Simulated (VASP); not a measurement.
Given:

```
HfB2
1.0
    1.54303    -2.67261     0.00000
    1.54303     2.67261     0.00000
    0.00000     0.00000     3.40924
Hf B
1 2
Direct
  0.00000   0.00000   0.00000
  0.33333   0.66667   0.50000
  0.66667   0.33333   0.50000
```

The numbers are results of LDA (Ceperley-Alder, Perdew-Zunger), VASP's LDA PAW potentials (set 64) (plane waves; VASP 6.6.1), not measurements. Numerical set-up: 620 eV cut-off, 11×11×9 Γ-centred mesh, first-order Methfessel-Paxton smearing of 0.10 eV, potentials Hf_pv B.

Q: The ions, cell shape and volume at an external pressure of 10.0 GPa are relaxed. Give the cell that the relaxation ends in.

A: 
```
HfB2
1.0
    1.53468    -2.65814     0.00000
    1.53468     2.65814     0.00000
    0.00000     0.00000     3.38947
Hf B
1 2
Direct
  0.00000   0.00000   0.00000
  0.33333   0.66667   0.50000
  0.66667   0.33333   0.50000
```
Space group P6/mmm (191), at a tolerance of 0.03 Å.

Q: How do energy and volume change from the first to the last step?

A: The energy (σ→0) changes by +7.2 meV/atom and the volume by -1.7 %, in 4 ionic steps.

The compound is HfB2 in the AlB2 type structure. This run relaxes it under an external pressure of 10 GPa. The starting cell is already compressed, at about 5 GPa at this level, so the change in volume isn't the full compression from zero pressure. Symmetry was kept, so distortions that lower it aren't found.
